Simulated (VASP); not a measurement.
Given:

```xyz
2
Lattice="2.9069 0.0000 0.0000 0.0000 2.9069 0.0000 0.0000 0.0000 2.9069" Properties=species:S:1:pos:R:3 pbc="T T T"
Zn     1.4535     1.4535     1.4535
Cu     0.0000     0.0000     0.0000
```

All values below come from PBEsol GGA, VASP's PBE PAW potentials (set 64) (plane waves; VASP). Run with 480 eV cut-off, 16×16×16 Γ-centred mesh, first-order Methfessel-Paxton smearing of 0.10 eV, potentials Zn Cu.

Each row applies one change to this cell, which was relaxed at other settings and keeps the small stress of the first row; at a fixed cut-off the stress holds a Pulay part, so it need not integrate to ΔE exactly. Stress is in GPa, positive when the cell is compressed.

| change | ΔE (meV/atom) | σxx | σyy | σzz | largest shear component, with its sign (GPa) | largest force (eV/Å) |
|---|---|---|---|---|---|---|
| none | 0.0 | 0.71 | 0.71 | 0.71 | 0.00 | 0.000 |
| biaxial strain of +0.5 % in the xy plane | -0.3 | -0.55 | -0.55 | -0.83 | 0.00 | 0.000 |
| biaxial strain of -0.5 % in the xy plane | 1.2 | 2.09 | 2.09 | 2.25 | 0.00 | 0.000 |
| biaxial strain of +1.0 % in the xy plane | 0.4 | -1.80 | -1.80 | -2.20 | 0.00 | 0.000 |
| biaxial strain of -1.0 % in the xy plane | 3.6 | 3.63 | 3.63 | 3.71 | 0.00 | 0.000 |
| biaxial strain of +1.5 % in the xy plane | 2.1 | -3.04 | -3.04 | -3.36 | 0.00 | 0.000 |
| biaxial strain of -1.5 % in the xy plane | 7.1 | 5.28 | 5.28 | 5.25 | 0.00 | 0.000 |
| biaxial strain of +2.0 % in the xy plane | 4.7 | -4.24 | -4.24 | -4.40 | 0.00 | 0.000 |
| biaxial strain of -2.0 % in the xy plane | 11.9 | 6.94 | 6.94 | 6.98 | 0.00 | 0.000 |
| biaxial strain of +2.5 % in the xy plane | 8.3 | -5.35 | -5.35 | -5.44 | 0.00 | 0.000 |
| biaxial strain of -2.5 % in the xy plane | 17.9 | 8.68 | 8.68 | 8.84 | 0.00 | 0.000 |
| biaxial strain of +3.0 % in the xy plane | 12.8 | -6.39 | -6.39 | -6.44 | 0.00 | 0.000 |
| biaxial strain of -3.0 % in the xy plane | 25.3 | 10.56 | 10.56 | 10.73 | 0.00 | 0.000 |

Failed runs are left out, and for metals the shear rows, which the mesh's noise covers. The small difference between σzz and σxx is a shear response too: it varies irregularly with strain and is not reliable on this mesh, so its sign, which would imply C11 < C12, should not be read as an instability of the crystal.

The compound is CuZn in the CsCl type structure. The electron count is odd and the run is not spin-polarised, which forces a metal.
